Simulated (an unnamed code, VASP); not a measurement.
# Ga2SnSeS2 (Ga2SSe under honeycomb SnS, AB) in two plane-wave programs, part 2 of 2

Wanted: the spread between two codes on one cell, functional and k mesh. Of the first pair: The structure shown is the start of the unnamed-code relaxation below; VASP solves that cell, so the two are compared at the walk's first step.

VASP 6.6.1 and the unnamed code.

So far: The structure; the unnamed code: relaxation, PBE with D3(BJ); VASP: single point, PBE with D3(BJ), start cell, pair 1.

### 3. VASP: single point, PBE with D3(BJ), start cell, pair 1 (continued)

Level of this step: PBE with D3(BJ); plane waves and PAW (Se, Ga_d, S, Sn_d) (VASP).

Numbers of over 12 decimals in the logs are rounded to 6 here.

From OUTCAR (step 3):

```text
ion  position               nearest neighbor table
   1  0.333  0.667  0.216-   2 2.46   2 2.46   2 2.46
   2  0.000  0.000  0.245-   3 2.44   1 2.46   1 2.46   1 2.46
   3  0.000  0.000  0.303-   4 2.31   4 2.31   4 2.31   2 2.44
   4  0.333  0.667  0.323-   3 2.31   3 2.31   3 2.31
   5  0.000  0.000  0.395-   6 2.60   6 2.60   6 2.60
   6  0.667  0.333  0.430-   5 2.60   5 2.60   5 2.60

  LATTYP: Found a hexagonal cell.
 ALAT       =     3.7275000000
 C/A-ratio  =    11.1815830986

 Subroutine GETGRP returns: Found  6 space group operations
 (whereof  6 operations were pure point group operations)

The static configuration has the point symmetry C_3v.

 Found     12 irreducible k-points:

   k-points           NKPTS =     12   k-points in BZ     NKDIM =     12   number of bands    NBANDS=     35

   dimension x,y,z NGX =    24 NGY =   24 NGZ =  280
   dimension x,y,z NGXF=    48 NGYF=   48 NGZF=  560

   ENCUT  =  400.0 eV  29.40 Ry    5.42 a.u.   6.08  6.08 67.97*2*pi/ulx,y,z

   NELECT =      58.0000    total number of electrons

 k-points in reciprocal lattice and weights: Automatic mesh
   0.00000000  0.00000000  0.00000000       0.012
   0.11111111  0.00000000  0.00000000       0.074
   0.22222222 -0.00000000  0.00000000       0.074
   0.33333333 -0.00000000  0.00000000       0.074
   0.44444444 -0.00000000  0.00000000       0.074
   0.11111111  0.11111111  0.00000000       0.074
   0.22222222  0.11111111  0.00000000       0.148
   0.33333333  0.11111111  0.00000000       0.148
   0.44444444  0.11111111  0.00000000       0.074
   0.22222222  0.22222222  0.00000000       0.074
   0.33333333  0.22222222  0.00000000       0.148
   0.33333333  0.33333333  0.00000000       0.025

 dipolmoment           0.000000      0.000000     -0.085305 electrons x Angstroem

 average (electrostatic) potential at core
       1 -60.1128       2 -72.2036       3 -72.7973       4 -94.1021       5 -94.0266
       6-109.4326

 E-fermi :  -1.8364

 k-point     1 :       0.0000    0.0000    0.0000
  band No.  band energies     occupation
    ...
     25      -4.0666      2.00000
     26      -3.9483      2.00000
     27      -2.8891      2.00000
     28      -2.8891      2.00000
     29      -2.4943      2.00000
     30      -1.0097      0.00000
     31      -0.6742      0.00000
     32       0.4921      0.00000
     33       1.6907      0.00000
     34       1.8376      0.00000
    ...

 k-point     2 :       0.1111    0.0000    0.0000
  band No.  band energies     occupation
    ...
     25      -4.2148      2.00000
     26      -3.8066      2.00000
     27      -3.7060      2.00000
     28      -3.0889      2.00000
     29      -2.4058      1.99998
     30      -0.3858      0.00000
     31      -0.2267      0.00000
     32       1.0156      0.00000
     33       1.3923      0.00000
     34       1.6223      0.00000
    ...

 k-point     3 :       0.2222   -0.0000    0.0000
  band No.  band energies     occupation
    ...
     25      -4.7587      2.00000
     26      -4.5540      2.00000
     27      -3.5682      2.00000
     28      -3.5224      2.00000
     29      -2.5963      2.00000
     30      -0.3514      0.00000
     31      -0.0316      0.00000
     32       0.6840      0.00000
     33       1.0475      0.00000
     34       2.1345      0.00000
    ...

 Edisp (eV)   -1.44751

  Total       0.54352     0.54352     1.37731    -0.00000     0.00000     0.00000
  in kB       1.73635     1.73635     4.40003    -0.00000     0.00000     0.00000
  external pressure =        2.62 kB  Pullay stress =        0.00 kB

  energy-cutoff  :      400.00
  volume of cell :      501.52
      direct lattice vectors                 reciprocal lattice vectors
     3.727500000  0.000000000  0.000000000     0.268276325  0.154889393  0.000000000
    -1.863750000  3.228110000  0.000000000     0.000000000  0.309778787  0.000000000
     0.000000000  0.000000000 41.679351000     0.000000000  0.000000000  0.023992696

 POSITION                                       TOTAL-FORCE (eV/Angst)
 -----------------------------------------------------------------------------------
      0.00000      2.15207      9.00000         0.000000     -0.000000     -0.069128
      0.00000      0.00000     10.19450        -0.000000     -0.000000     -0.051501
      0.00000      0.00000     12.63450        -0.000000     -0.000000     -1.109115
      0.00000      2.15207     13.47968        -0.000000     -0.000000      1.222393
      0.00000      0.00000     16.47967        -0.000000     -0.000000     -0.050688
      1.86375      1.07604     17.93968         0.000000      0.000000      0.058040
 -----------------------------------------------------------------------------------
    total drift:                                0.000004      0.000071     -0.003006

  FREE ENERGIE OF THE ION-ELECTRON SYSTEM (eV)
  ---------------------------------------------------
  free  energy   TOTEN  =       -25.7487724869 eV

  energy  without entropy=      -25.7487698163  energy(sigma->0) =      -25.74877115

 vacuum level on the upper side and lower side of the slab         2.000         3.282

 total charge
# of ion       s       p       d       tot
------------------------------------------
    1        1.469   2.363   0.031   3.862
    2        0.900   0.755   9.994  11.650
    3        0.878   0.772  10.023  11.673
    4        1.336   2.412   0.000   3.748
    5        1.364   2.319   0.000   3.683
    6        1.297   0.870   9.999  12.166
--------------------------------------------------
tot          7.245   9.490  30.047  46.782

[... 3 further parts left out ...]
```

### 4. Comparison

Known differences besides the potentials themselves: the unnamed code cuts the interaction across the vacuum, VASP repeats the sheet with a dipole correction (LDIPOL); the data sets hold 68 valence electrons in the unnamed code (on its default PAW (the set named soft_2) files) and 58 in VASP; the cutoff is 420 eV in the unnamed code and 400 eV in VASP. Total energies have different zeros and are not compared.

Forces (eV/Å; atoms numbered as in POSCAR):

```csv
atom,"unnamed code x, y, z","VASP x, y, z"
Se1,"0.000, 0.000, -0.041","0.000, 0.000, -0.069"
Ga2,"0.000, 0.000, -0.077","0.000, 0.000, -0.052"
Ga3,"0.000, 0.000, -1.090","0.000, 0.000, -1.109"
S4,"0.000, 0.000, 1.203","0.000, 0.000, 1.222"
S5,"0.000, 0.000, -0.032","0.000, 0.000, -0.051"
Sn6,"0.000, 0.000, 0.037","0.000, 0.000, 0.058"
```

The forces differ by 13 meV/Å r.m.s., which is 3.3 % of the r.m.s. force of 0.390 eV/Å (both taken over all components). Where the cell holds vacuum, a pressure given here is an average over it and none of the material.

### 5. The unnamed code: relaxation, PBE with D3(BJ)

This run makes the geometry at which the two programs are then compared.

The structure compared here is the end of the unnamed-code relaxation.

This is the run of step 2 again, met here at its other cell.

### 6. VASP: single point, PBE with D3(BJ), relaxed cell, pair 2

The same cell, functional, mesh and smearing now go to VASP, with its own data sets.

File INCAR:

```
SYSTEM = Ga2SnSeS2
PREC = Accurate
ENCUT = 400
EDIFF = 1E-06
NELM = 120
ISMEAR = -1
SIGMA = 0.05
LREAL = .FALSE.
ALGO = Normal
GGA = PE
IVDW = 12
NBANDS = 35
LORBIT = 11
LWAVE = .FALSE.
LCHARG = .FALSE.
ISIF = 2
LDIPOL = .TRUE.
IDIPOL = 3
DIPOL = 0.5 0.5 0.318
LVHAR = .TRUE.
LASPH = .TRUE.
GGA_COMPAT = .FALSE.
EFERMI = MIDGAP
NELMDL = -8
KPAR = 2
```

File POSCAR:

```
Ga2SnSeS2
1.0
    3.6915815436      0.0000000000      0.0000000000
   -1.8457907718      3.1970033969      0.0000000000
    0.0000000000      0.0000000000     41.6793505993
Se Ga S Sn
1 2 2 1
Direct
    0.3333333333      0.6666666667      0.2128541396
    0.0000000000      0.0000000000      0.2420518595
    0.0000000000      0.0000000000      0.3007858283
    0.3333333333      0.6666666667      0.3257379812
    0.0000000000      0.0000000000      0.3979972903
    0.6666666667      0.3333333333      0.4334631059
```

File KPOINTS:

```
Automatic mesh
0
Gamma
9 9 1
0 0 0
```

The projector-augmented-wave data sets are Se, Ga_d, S and Sn_d (PBE family, release 64).

Started as:

```
> mpirun -np 2 vasp_std
```

Output:

```text
[... set-up lines as in an earlier step ...]
 entering main loop
       N       E                     dE             d eps       ncg     rms          rms(c)
DAV:   1     0.410315459049E+03    0.41032E+03   -0.22849E+04  1008   0.124E+03
DAV:   2     0.292851439114E+02   -0.38103E+03   -0.37470E+03  1099   0.302E+02
DAV:   3    -0.224345980268E+02   -0.51720E+02   -0.51361E+02  1011   0.124E+02
DAV:   4    -0.251757288875E+02   -0.27411E+01   -0.27324E+01  1269   0.319E+01
[...]
DAV:  26    -0.244310364146E+02   -0.32454E-05   -0.52068E-08   582   0.988E-04    0.191E-04
DAV:  27    -0.244310378844E+02   -0.14698E-05   -0.25965E-08   564   0.930E-04    0.146E-04
DAV:  28    -0.244310383436E+02   -0.45925E-06   -0.60915E-09   543   0.451E-04
   1 F= -.25872094E+02 E0= -.25872094E+02  d E =-.375132E-07
```

From OUTCAR (step 6):

```text
 Edisp (eV)   -1.44106

  Total      -0.08194    -0.08194    -0.06106     0.00000    -0.00000    -0.00000
  in kB      -0.26688    -0.26688    -0.19887     0.00000    -0.00000    -0.00000
  external pressure =       -0.24 kB  Pullay stress =        0.00 kB

 POSITION                                       TOTAL-FORCE (eV/Angst)
 -----------------------------------------------------------------------------------
     -0.00000      2.13134      8.87162        -0.000000     -0.000000     -0.026135
      0.00000      0.00000     10.08856        -0.000000      0.000000      0.026746
      0.00000      0.00000     12.53656         0.000000     -0.000000     -0.017722
     -0.00000      2.13134     13.57655         0.000000     -0.000000      0.017098
      0.00000      0.00000     16.58827         0.000000     -0.000000     -0.016408
      1.84579      1.06567     18.06646        -0.000000     -0.000000      0.016420
 -----------------------------------------------------------------------------------
    total drift:                                0.000001      0.000001     -0.001405

  FREE ENERGIE OF THE ION-ELECTRON SYSTEM (eV)
  ---------------------------------------------------
  free  energy   TOTEN  =       -25.8720942541 eV

  energy  without entropy=      -25.8720942166  energy(sigma->0) =      -25.87209424

[... 1 part as in an earlier step ...]

[... 2 further parts left out ...]
[key lines of the parts left out:]
E-fermi :  -1.8285
```

### 7. Differences

What differs besides the data sets and the points named for the pairs above, as far as they apply: the data sets hold 68 valence electrons in the unnamed code (on its default PAW (the set named soft_2) files) and 58 in VASP. Total energies have different zeros and are not compared.

The two programs side by side:

```csv
quantity,unnamed code,VASP,difference
gap on the k mesh (eV),1.583,1.587,-0.004
```

The largest component of a force difference here is 28 meV/Å. A gap on the mesh is an upper bound, since the band edges may lie between its points. Where the cell holds vacuum, a pressure given here is an average over it and none of the material.

### 8. Results

```yaml
r_m_s_force_difference_single_point_pbe_with_d3_bj_start_cell_pair_1: 3.3 % of the r.m.s. force
difference_in_gap_on_the_k_mesh_single_point_pbe_with_d3_bj_relaxed_cell_pair_2: -0.0037 eV
r_m_s_force_difference_single_point_pbe_with_d3_bj_relaxed_cell_pair_2: 11 meV/Å
```

In words: The r.m.s. force difference is 3.3 % of the r.m.s. force (single point, PBE with D3(BJ), start cell, pair 1), beyond the 3 % picked in this series as the mark of a large difference. The data sets hold unlike numbers of valence electrons (68 in the unnamed code and 58 in VASP), so part of the differences may come from the potentials. What causes the difference of the single point, PBE with D3(BJ), start cell, pair 1 pair stays open here. Such differences can come from data sets, numerical settings and the points named under the comparisons, not from the functional's error against experiment.

[Lines on the potential files, build, host, timing and source positions are cut from VASP's logs without a mark.]

[Logs are printed without paths, hosts, clocks, repeated set-up lines and the standing remarks that a program may print on its own settings, such as how far it seeks lower states.]

[Hosts, paths, dates, database ids (printed as entryN), source tags and the programs' standing remarks are cut or masked in the printed files.]

[VASP runs that did not converge can be left out without a line of their own.]
